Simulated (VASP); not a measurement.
A VASP calculation is set up with these files.

**INCAR**
```
ALGO  =  Normal
EDIFF  =  1E-6
ENCUT  =  400
GGA  =  PS
ISIF  =  2
ISMEAR  =  -1
LASPH  =  .True.
LCHARG  =  .False.
LMAXMIX  =  4
LREAL  =  .False.
LWAVE  =  .False.
NELM  =  100
PREC  =  Accurate
SIGMA  =  0.05
SYSTEM  =  KNbO3
```

File KPOINTS:
```
Automatic mesh
0
Gamma
7 7 7
0 0 0
```

**POSCAR**
```
KNbO3
1
    2.9294250000     1.6913050000     2.4020880000
   -2.9294250000     1.6913050000     2.4020880000
    0.0000000000    -3.3826090000     2.4020880000
K Nb O
1 1 3
Direct
  0.9867300000   0.9867300000   0.9867300000
  0.4969400000   0.4969400000   0.4969400000
  0.9688600000   0.4704700000   0.4704700000
  0.4704700000   0.9688600000   0.4704700000
  0.4704700000   0.4704700000   0.9688600000
```

POTCAR, in this order: K_sv Nb_sv O (PBE.64 set). Program: vasp_std.

Task: Translate this PBEsol calculation to the unnamed code.

Result: One equivalent input (not run):
Unnamed-code input:
```yaml
crystal:
  lattice:
    - [2.9294250, 1.6913050, 2.4020880]
    - [-2.9294250, 1.6913050, 2.4020880]
    - [0.0000000, -3.3826090, 2.4020880]
  atoms:
    - { symbol: K, position: [0.9867300, 0.9867300, 0.9867300] }
    - { symbol: Nb, position: [0.4969400, 0.4969400, 0.4969400] }
    - { symbol: O, position: [0.9688600, 0.4704700, 0.4704700] }
    - { symbol: O, position: [0.4704700, 0.9688600, 0.4704700] }
    - { symbol: O, position: [0.4704700, 0.4704700, 0.9688600] }
kpoints:
  mp_grid: { grid: [7, 7, 7] }
hamiltonian:
  xc: pbesol
  pseudopotentials: { kind: paw }
scf:
  occupations: { method: fermi_dirac, width: 0.05 }
  max_iter: 100
output: { forces: true, stress: true, eigenvalues: true }
```
The two are equivalent in intent, not identical: each code has its own PAW files, so the cut-off isn't converted (ENCUT is set for VASP's; basis.ecutwfc is left out, and the unnamed code then takes the one that its files recommend); the unnamed code stops its SCF on the density residual and VASP on the energy change (EDIFF).

The structure comes from a computed database's KNbO3 entry (R3m); how it stands against other phases isn't given here. The cell was not relaxed at this level.
